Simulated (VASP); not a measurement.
**BiClO: single point with PBE**

Slab: BiClO, a slab with vacuum.

```
CELL_PARAMETERS angstrom
3.92589 0.00000 0.00000
-0.17050 8.00453 0.00000
0.00000 0.00000 15.52008
ATOMIC_POSITIONS crystal
Bi 0.50969 0.17525 0.04684
Bi 0.47630 0.17199 0.29737
Bi 0.95478 0.84992 0.18906
Bi 0.02220 0.83698 0.43459
O 0.99926 0.01899 0.06620
O 0.94117 0.01303 0.31013
O 0.47361 0.00324 0.18679
O 0.42032 0.99460 0.43124
Cl 0.47565 0.65619 0.05957
Cl 0.49298 0.66715 0.31483
Cl 0.01138 0.36213 0.19845
Cl 0.97424 0.36371 0.42751
```

The cell was built by a generator and needn't be a form met in nature.

```json
{
 "Program": "VASP 6.6.1",
 "Task": "single point",
 "Functional": "PBE",
 "Potentials or basis": "VASP PAW PBE potentials, release 64 (Bi_d, O, Cl)",
 "Cutoff": "520 eV",
 "k mesh": "4 × 2 × 1",
 "Occupations": "gaussian, width 0.1 eV",
 "Spin": "no spin polarisation",
 "Dipole correction": "no",
 "Further INCAR settings": "ALGO = Fast; EDIFF = 1e-07; NBANDS = 68"
}
```

The largest force is 3.316 eV/Å. The band gap on the k mesh is 0.27 eV, indirect (least direct gap 0.34 eV).

Forces on the atoms (eV/Å):
```
Bi  -0.014 -1.869  2.648
Bi  -0.202  1.038  3.143
Bi   0.072 -0.941 -1.015
Bi  -1.176  0.495 -1.427
O   -0.392  1.769 -1.163
O    0.766 -0.957  0.148
O    0.012  0.480 -1.718
O    1.550  0.205  0.459
Cl   0.087  0.071  0.276
Cl  -0.328  0.102  0.047
Cl  -0.334 -0.266 -1.089
Cl  -0.041 -0.126 -0.309
```

Levels at points of the mesh, in eV from the valence-band top:
| k point | band 54 | band 55 | band 56 | band 57 | band 58 | band 59 |
| --- | --- | --- | --- | --- | --- | --- |
| (0.00, 0.00, 0.00) | -0.55 | -0.31 | -0.01 | 0.40 | 0.89 | 1.72 |
| (0.50, 0.00, 0.00) | -0.64 | -0.59 | -0.22 | 0.32 | 1.21 | 1.98 |
| (0.00, 0.50, 0.00) | -0.56 | -0.23 | 0.00 | 0.34 | 0.70 | 1.63 |
| (0.50, 0.50, 0.00) | -0.65 | -0.53 | -0.25 | 0.29 | 1.13 | 1.96 |

Run time: 4.8 min on 1 thread of Intel(R) Xeon(R) 6975P-C (Granite Rapids), on a shared host, peak memory 0.56 GiB.

Caveat: spin-orbit coupling is left out, which as a rule narrows the gap of such compounds by several tenths of an eV. PBE gaps usually lie below the measured ones, often by a third to a half.
